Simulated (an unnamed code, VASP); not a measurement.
# SnSeS in two plane-wave programs, part 2 of 2

Aim: how closely do two programs agree when they are given the same cell, functional and k mesh? The cell is generated by rule, not measured, and may not be a known phase. The cell is taken from a series of runs on this material, whose earlier steps may have relaxed, scaled, displaced or heated it; both programs get it as it stands.

VASP 6.6.1 and the unnamed code.

So far. Step 2 (VASP: single point, HSE06): The run ends at a pressure of 2.45 GPa, with forces up to 0.42 eV/Å.

The structure was built from a prototype and need not be the compound's stable phase.

### Step 3. The unnamed code: single point, HSE06

Level of this step: the unnamed code beside VASP: Kohn-Sham DFT, plane waves, HSE06 (unnamed code).

The unnamed code runs on its PAW soft_1 files.

The same cell, functional and mesh now go to the unnamed code, which takes its cutoff from its data sets.

The input, input.yaml:

```yaml
crystal:
  lattice:
    - [3.7100148256, 0.0, 0.0]
    - [-1.8550074128, 3.2129670874, 0.0]
    - [0.0, 0.0, 5.6649084228]
  atoms:
    - { symbol: Sn, position: [0.0, 0.0, 0.508226209] }
    - { symbol: S, position: [0.3333333333, 0.6666666667, 0.7655549116] }
    - { symbol: Se, position: [0.6666666667, 0.3333333333, 0.2262188794] }
kpoints:
  mp_grid: { grid: [6, 6, 4] }
  band_path:
    path:
      - [0.0, 0.0, 0.0]
      - [0.5, 0.0, 0.0]
      - [0.33333333, 0.33333333, 0.0]
      - [0.0, 0.0, 0.5]
      - [0.5, 0.0, 0.5]
      - [0.33333333, 0.33333333, 0.5]
      - [0.066666666, 0.066666666, 0.0]
      - [0.5, 0.0, 0.3]
    npoints: 1
hamiltonian:
  xc: hse06
  pseudopotentials: { kind: paw, paw: { folder: soft_1 } }
scf:
  occupations: { method: fixed }
  n_extra_bands: 5
output:
  eigenvalues: true
```

Started as:

```bash
$ dft run input.yaml --threads 2 --pin off --max-ram 92160MiB --backend cuda --events-out ev --progress --plain --runs-dir out --devices 1 --max-vram 13GiB
```

Numbers of over 12 decimals in the logs are rounded to 6 here.

Output:

```text
scf.n_extra_bands = 5 over 18 filled bands (N_el = 36.0): the run solves 23 bands
GPUs: using 1 of 1 available (devices: 1).
Engine: dft, x86_64-unknown-linux-gnu
Pseudopotentials: kind: paw
Pseudopotential: Sn, paw, valence charge 14, recommended cutoff 420 eV (normal), soft_1/Sn.paw
Pseudopotential: S, paw, valence charge 6, recommended cutoff 420 eV (normal), soft_1/S.paw
Pseudopotential: Se, paw, valence charge 16, recommended cutoff 420 eV (normal), soft_1/Se.paw
Functional definition: HSE06
  parameter a = 0.25
  parameter omega = 0.11/bohr
  exchange = pbe_x - a*pbe_x_sr(omega) + a*exact_x_sr(omega)
  correlation = pbe_c
davidson cushion auto → on  (no smearing: the cushion is to keep the highest requested band from converging to the state above it; pin scf.eigensolver.cushion to override)
device memory: the entry about to start is reckoned to put 0.7 GiB on a device that reports 43.2 GiB free (of which the cap on the GPU budget leaves the run 13.0 GiB)
GPU FFT provider: cuFFT
GPU libraries: cuBLAS 13.8.2, cuFFT 12.4.0, cuSOLVER 12.3.4
Crystal: 3 atoms, lattice volume = 67.527 Å³
Basis set: ecut = 420 eV, 1327 PW (Γ)
Bands: 23, of which v1, the nominal top of the filled ones, is band 18 counted from 1 (17 counted from 0)
Symmetry: 6 space group operations
Space group: P3m1 (ITA 156), of the structure as read, at distance tolerance 4.1e-5 Å
k-points: 24 of 144 (time reversal used)
Non-local potential: Sn, projectors of the file, l = 0: 2, l = 1: 2, l = 2: 2, l = 3: 1
Non-local potential: S, projectors of the file, l = 0: 2, l = 1: 2, l = 2: 1
Non-local potential: Se, projectors of the file, l = 0: 2, l = 1: 2, l = 2: 3, l = 3: 1
PAW form: soft (Blöchl's): semilocal exchange-correlation on the pseudo side does not see the compensation charge
PAW frozen core: Sn, regenerated for the run's functional, and the local potential with it (the file was generated under x = pbe(κ = 0.804, μ = 0.219515), c = pbe(β = 0.066725))
PAW frozen core: S, regenerated for the run's functional, and the local potential with it (the file was generated under x = pbe(κ = 0.804, μ = 0.219515), c = pbe(β = 0.066725))
PAW frozen core: Se, regenerated for the run's functional, and the local potential with it (the file was generated under x = pbe(κ = 0.804, μ = 0.219515), c = pbe(β = 0.066725))
PAW one-centre angular grid: Sn, 590 points (default); XC on 64 Gauss nodes
PAW one-centre angular grid: S, 110 points (default); XC on 64 Gauss nodes
PAW one-centre angular grid: Se, 590 points (default); XC on 64 Gauss nodes
Initial density: superposition of atomic densities (chi_scale 0.1, normalization cell, long waves kept (reshape's long-wave potential 0.06 eV rms))
Initial wavefunctions: pseudopotential atomic-orbital guess
GPU buffer pool allocated for 25000 grid points (all kernels)
GPU transforms: local potential and band sums: pruned to the plane-wave sphere, on 25×25×40
Functional: x = pbe(κ = 0.804, μ = 0.219515), c = pbe(β = 0.066725), warm-up for x = pbe(κ = 0.804, μ = 0.219515) + 0.25 (exact − pbe) at short range (hse, ω = 0.207870 Å⁻¹), c = pbe(β = 0.066725); HSE06 as pw.x's `hse` composes it (authors' and Libxc's form: `xc: wpbeh`)
SCF iter   1: F=—  HF=-12396.625236 eV  |F-HF|=—  |Δ(HF+E_count)|=         —  Δρ=3.64e-2  dr2=1.51e0  ethr=1.00e-1  ⟨swp⟩=6.3  Hψ=1697  notcnv=0
preconditioner: auto → none  [insulator: Δε(μ)=0.704 eV  Ē_g=16.736 eV  n_scr=22 (ndim 8)  ℏωp=23.0 eV  f_vac=0.004]
SCF iter   2: F=—  HF=-12396.471901 eV  |F-HF|=—  |Δ(HF+E_count)|=   1.53e-1  Δρ=2.12e-2  dr2=6.91e-1  ethr=4.19e-3  ⟨swp⟩=4.4  Hψ=1581  notcnv=0  defer=1
iter 3 solved again at ethr=1.39e-4 eV; its pass at ethr=1.92e-3 eV (dr2=5.00e-2 eV) is discarded
SCF iter   3: F=—  HF=-12396.306635 eV  |F-HF|=—  |Δ(HF+E_count)|=   1.65e-1  Δρ=1.09e-2  dr2=4.91e-2  ethr=1.39e-4  ⟨swp⟩=2.6  Hψ=2653  notcnv=0
SCF iter   4: F=—  HF=-12396.301653 eV  |F-HF|=—  |Δ(HF+E_count)|=   4.98e-3  Δρ=1.92e-3  dr2=1.89e-3  ethr=1.36e-4  ⟨swp⟩=3.0  Hψ=1253  notcnv=0
SCF iter   5: F=—  HF=-12396.301858 eV  |F-HF|=—  |Δ(HF+E_count)|=   2.05e-4  Δρ=4.82e-4  dr2=2.68e-4  ethr=5.25e-6  ⟨swp⟩=4.1  Hψ=1725  notcnv=0
SCF iter   6: F=-12396.301807 eV  HF=-12396.301819 eV  |F-HF|=1.19e-5  |Δ(HF+E_count)|=   3.97e-5  Δρ=2.56e-4  dr2=3.77e-5  ethr=7.44e-7  ⟨swp⟩=3.8  Hψ=1460  notcnv=0
SCF 1 stopped early in 6 iterations: F = -12396.301807 eV  dr2 = 3.77e-5
  greatest PAW one-centre occupation: 1.000 electrons in one spin orbital (limit 2), on the Se atom at site 2 (counted from 0), in its partial waves of l = 2
device memory: the entry about to start is reckoned to put 1.4 GiB on a device that reports 43.0 GiB free (of which the cap on the GPU budget leaves the run 13.0 GiB)
GPU FFT provider: cuFFT
GPU libraries: cuBLAS 13.8.2, cuFFT 12.4.0, cuSOLVER 12.3.4
Initial density: handed on by an earlier stage of this run
Initial wavefunctions: those handed on with the density
GPU buffer pool allocated for 25000 grid points (all kernels)
GPU transforms: local potential and band sums: pruned to the plane-wave sphere, on 25×25×40
Functional: x = pbe(κ = 0.804, μ = 0.219515) + 0.25 (exact − pbe) at short range (hse, ω = 0.207870 Å⁻¹), c = pbe(β = 0.066725); HSE06 as pw.x's `hse` composes it (authors' and Libxc's form: `xc: wpbeh`)
Exchange kernel: α = 0.2500, screened, ω = 0.2079 Å⁻¹, Wigner–Seitz truncation, v(0) = 1046.3841 eV·Å³, q-mesh 6×6×4, nearest image of the exchange supercell L = 22.26 Å, pair-density grid 15×15×24, without the augmentation charges, whose exchange is taken in its separable form by FFT convolution over the k-point mesh (sized by the pseudopotential files, 24×24×40 at the most), smooth part of the exact exchange by density-matrix convolution in up to 4.23 GiB of GPU memory as planned if the GPU has room (build and FFT work areas not counted)
Frozen-core exchange: fock
SCF iter   1: F=—  HF=-12402.493903 eV  |F-HF|=—  |Δ(HF+E_count)|=         —  Δρ=5.38e-3  dr2=1.97e-2  ethr=1.05e-6  ⟨swp⟩=7.9  Hψ=2892  notcnv=0
preconditioner: auto → none  [insulator: Δε(μ)=1.555 eV  Ē_g=11.739 eV  n_scr=22 (ndim 8)  ℏωp=18.1 eV  f_vac=0.018]
SCF iter   2: F=—  HF=-12402.484601 eV  |F-HF|=—  |Δ(HF+E_count)|=   9.30e-3  Δρ=1.82e-3  dr2=2.46e-3  ethr=1.05e-6  ⟨swp⟩=5.0  Hψ=2223  notcnv=0
SCF iter   3: F=—  HF=-12402.495065 eV  |F-HF|=—  |Δ(HF+E_count)|=   1.05e-2  Δρ=1.16e-3  dr2=9.23e-4  ethr=1.05e-6  ⟨swp⟩=4.5  Hψ=2126  notcnv=0
SCF iter   4: F=—  HF=-12402.494814 eV  |F-HF|=—  |Δ(HF+E_count)|=   2.51e-4  Δρ=2.18e-4  dr2=9.78e-5  ethr=1.05e-6  ⟨swp⟩=4.0  Hψ=1584  notcnv=0
SCF iter   5: F=—  HF=-12402.494992 eV  |F-HF|=—  |Δ(HF+E_count)|=   1.78e-4  Δρ=1.97e-4  dr2=2.43e-5  ethr=2.00e-7  ⟨swp⟩=4.0  Hψ=1692  notcnv=0
SCF iter   6: F=-12402.494987 eV  HF=-12402.494988 eV  |F-HF|=4.18e-7  |Δ(HF+E_count)|=   4.77e-6  Δρ=4.60e-5  dr2=3.74e-6  ethr=6.02e-8  ⟨swp⟩=2.8  Hψ=1266  notcnv=0
SCF 2 stopped early in 6 iterations: F = -12402.494987 eV  dr2 = 3.74e-6
hybrid outer 1: dexx = +1.216e-2 eV, tail = 9.04e-5 eV
GPU FFT provider: cuFFT
GPU libraries: cuBLAS 13.8.2, cuFFT 12.4.0, cuSOLVER 12.3.4
GPU buffer pool allocated for 25000 grid points (all kernels)
GPU transforms: local potential and band sums: pruned to the plane-wave sphere, on 25×25×40
Exchange kernel: α = 0.2500, screened, ω = 0.2079 Å⁻¹, Wigner–Seitz truncation, v(0) = 1046.3841 eV·Å³, q-mesh 6×6×4, nearest image of the exchange supercell L = 22.26 Å, pair-density grid 15×15×24, without the augmentation charges, whose exchange is taken in its separable form by FFT convolution over the k-point mesh (sized by the pseudopotential files, 24×24×40 at the most), smooth part of the exact exchange by density-matrix convolution in up to 4.23 GiB of GPU memory as planned if the GPU has room (build and FFT work areas not counted)
Frozen-core exchange: fock
SCF iter   1: F=—  HF=-12402.494888 eV  |F-HF|=—  |Δ(HF+E_count)|=         —  Δρ=4.56e-5  dr2=1.07e-6  ethr=1.26e-6  ⟨swp⟩=2.5  Hψ=1245  notcnv=0
preconditioner: auto → none  [insulator: Δε(μ)=1.573 eV  Ē_g=11.741 eV  n_scr=22 (ndim 8)  ℏωp=18.1 eV  f_vac=0.019]
SCF iter   2: F=—  HF=-12402.494889 eV  |F-HF|=—  |Δ(HF+E_count)|=   9.12e-7  Δρ=2.38e-5  dr2=3.55e-7  ethr=2.63e-9  ⟨swp⟩=4.8  Hψ=2214  notcnv=0
iter 3 solved again at ethr=2.19e-11 eV; its pass at ethr=6.53e-10 eV (dr2=7.89e-9 eV) is discarded
SCF iter   3: F=—  HF=-12402.494889 eV  |F-HF|=—  |Δ(HF+E_count)|=   6.25e-8  Δρ=5.26e-6  dr2=1.16e-7  ethr=2.19e-11  ⟨swp⟩=3.1  Hψ=2761  notcnv=0
SCF iter   4: F=-12402.494889 eV  HF=-12402.494889 eV  |F-HF|=1.78e-8  |Δ(HF+E_count)|=   5.29e-7  Δρ=6.25e-6  dr2=2.86e-8  ethr=2.19e-11  ⟨swp⟩=6.0  Hψ=2459  notcnv=0  defer=2
SCF 3 converged in 4 iterations: F = -12402.494889 eV  dr2 = 2.86e-8
hybrid outer 2: dexx = +6.263e-7 eV, tail = 8.22e-8 eV, Δε = 3.45e-3 eV (about 2.20e-4 eV left of the loop's levels)
device memory: the entry about to start is reckoned to put 0.4 GiB on a device that reports 44.6 GiB free (of which the cap on the GPU budget leaves the run 13.0 GiB)
NSCF: frozen V_eff on 8 k-points
hybrid SCF converged: 2 outer / 10 inner (+6 warm-up), last move |dexx| = 6.26e-7 eV, tail = 8.22e-8 eV
Stability not checked: this state was not tested for a lower state beside it, because the functional holds exact exchange (a hybrid, or Hartree-Fock), whose exchange loop this test does not read (fock_operator; see scf.lower_state_search)
Free energy (F): -12402.494889 eV
Frozen-core exchange: fock
Harris-Foulkes:  -12402.494889 eV  (|F-HF|=1.78e-8)
Internal energy: -12402.494889 eV  (E = F + TS)
E sigma→0 (E₀):  -12402.494889 eV
Fermi energy:    8.029156 eV
--- Per-component energies (eV) ---
  E_band       = -544.828042
  E_kinetic    = 384.645796
  E_local      = -4140.963717  (includes V_loc(G=0)·N_el)
  E_nonlocal   = -178.931407
  E_hartree    = 2125.507229
  E_xc         = -241.299723
  E_vxc        = -203.918975  (∫ρ·V_xc dr)
  E_exx        = -116.173867  (= α·E_x^exact, valence–valence)
  E_paw        = -7056.993678  (= ΣΔE_a)
  E_vpaw       = -424.326238  (= ΣTr[D̂ρ^β])
  E_aug_tail   = -0.000079  (compensation charges beyond the density's cutoff)
  E_ewald      = -3177.379999
  E_core_change = -0.905444  (= ΣΔE_core)
  E_smearing   = -0.000000  (= −TS)
  E_closure    = 0.000000  (closes the sum)
  Σ components = -12402.494889   (vs F -12402.494889, Δ=-1.82e-12)
--- Band table (eV; the first three rows and the last of 24) ---
  k-point 0: bands = [... 14 lower, 6.7045, 7.6890, 7.6890, 8.0292, 10.0350, 12.0552, 13.9252, 13.9252, ... 1 higher]
  k-point 1: bands = [... 14 lower, 6.6678, 6.6678, 7.7867, 7.7867, 10.9926, 12.1429, 13.6304, 13.6304, ... 1 higher]
  k-point 2: bands = [... 14 lower, 6.6361, 6.6361, 7.8824, 7.8824, 11.6181, 12.2012, 13.3661, 13.3661, ... 1 higher]
  k-point 23: bands = [... 14 lower, 2.9884, 3.4854, 7.5217, 7.7403, 11.6284, 13.4663, 13.5289, 15.2350, ... 1 higher]
```

Elapsed: 26 s, on 1 × NVIDIA H100 80GB HBM3 (shared by up to 6 runs) with 2 threads of AMD EPYC 7R13 (Zen 3), shared host; peak memory 1.2 GiB.

### Step 4. Side by side

Known differences besides the potentials themselves: exact exchange at q = 0 is treated differently, which shows on coarse meshes; VASP keeps PBE cores, the unnamed code makes them for the functional; fixed occupations in the unnamed code, narrow Gaussian smearing in VASP; the data sets hold 36 valence electrons in the unnamed code (on its PAW soft_1 files) and 26 in VASP; the cutoff is 420 eV in the unnamed code and 400 eV in VASP; VASP takes a coarser grid for exact exchange (PRECFOCK = Fast). Total energies have different zeros and are not compared.

Compared:

| quantity | unnamed code | VASP | difference |
| --- | --- | --- | --- |
| gap on the k mesh (eV) | 1.573 | 1.581 | -0.007 |

A gap on the mesh is an upper bound, since the band edges may lie between its points.

### Step 5. Outcome

| Item | Value |
| --- | --- |
| difference in gap on the k mesh (single point, HSE06) | -0.0074 eV |

In words: The difference in gap on the k mesh is -0.0074 eV (single point, HSE06), within the 0.08 eV picked in this series as the mark of a large difference. The data sets hold unlike numbers of valence electrons (36 in the unnamed code and 26 in VASP), so part of the differences may come from the potentials. How closely two codes agree says nothing of how well the functional describes the real material.

[Lines on the potential files, build, host, timing and source positions are cut from VASP's logs without a mark.]

[Logs are printed without paths, hosts, clocks, repeated set-up lines and the standing remarks that a program may print on its own settings, such as how far it seeks lower states.]

[Hosts, paths, dates, database ids (printed as entryN), source tags and the programs' standing remarks are cut or masked in the printed files.]

[VASP runs that did not converge can be left out without a line of their own.]
